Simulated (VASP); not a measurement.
## SrCl$_{2}$ in VASP 6.6.1, single-point calculation

INCAR

```
LWAVE = .FALSE.
PREC = Accurate
LASPH = .TRUE.
ICHARG = 11
LREAL = .FALSE.
ENCUT = 520
NSW = 0
LCHARG = .FALSE.
NBANDS = 19
ISIF = 2
SIGMA = 0.02
NELM = 98
IBRION = -1
ISMEAR = -1
EDIFF = 1E-7
GGA = PE
```

KPOINTS

```
KPOINTS created by Atomic Simulation Environment
0
Gamma
6 6 6
0 0 0
```

POSCAR

```
Sr Cl
 1.0000000000000000
    -0.0000000000000000    3.4977180852531600    3.4977180852531600
     3.4977180852531600    0.0000000000000000    3.4977180852531600
     3.4977180852531600    3.4977180852531600    0.0000000000000000
 Sr  Cl
   1   2
Cartesian
  0.0000000000000000 -0.0000000000000000 -0.0000000000000000
  1.7488590426265800  1.7488590426265800  1.7488590426265800
  5.2465771278797408  5.2465771278797408  5.2465771278797408
```

The recommended PBE PAW datasets give the neutral cell 24 valence electrons.

Command

```
mpirun -np 1 vasp_std
```

**Question.** How does this run end, and what does it give?

**Answer.** VASP stopped before the first electronic step.

Standard output (part)

```
POSCAR found type information on POSCAR SrCl
 POSCAR found :  2 types and       3 ions
 LDA part: xc-table for (Slater+PW92), standard interpolation
 WARNING: stress and forces are not correct
 POSCAR, INCAR and KPOINTS ok, starting setup
 WAVECAR not read
 WARNING: CHGCAR is incomplete
|     EEEEEEE  RRRRRR   RRRRRR   OOOOOOO  RRRRRR      ###     ###     ###     |
|     E        R     R  R     R  O     O  R     R     ###     ###     ###     |
|     E        R     R  R     R  O     O  R     R     ###     ###     ###     |
|     EEEEE    RRRRRR   RRRRRR   O     O  RRRRRR       #       #       #      |
|     E        R    R   R    R   O     O  R    R      ###     ###     ###     |
|     EEEEEEE  R     R  R     R  OOOOOOO  R     R     ###     ###     ###     |
|     ERROR: charge density could not be read from file CHGCAR for            |
|     ICHARG>10                                                               |
|       ---->  I REFUSE TO CONTINUE WITH THIS SICK JOB ... BYE!!! <----       |
```

The fault: density file missing or never updated.

Cost: the VASP run behind this (3 atoms in its input) lasted 1.2 s of wall time on one MPI rank of Intel Xeon Platinum 8488C. The host was shared with other jobs.
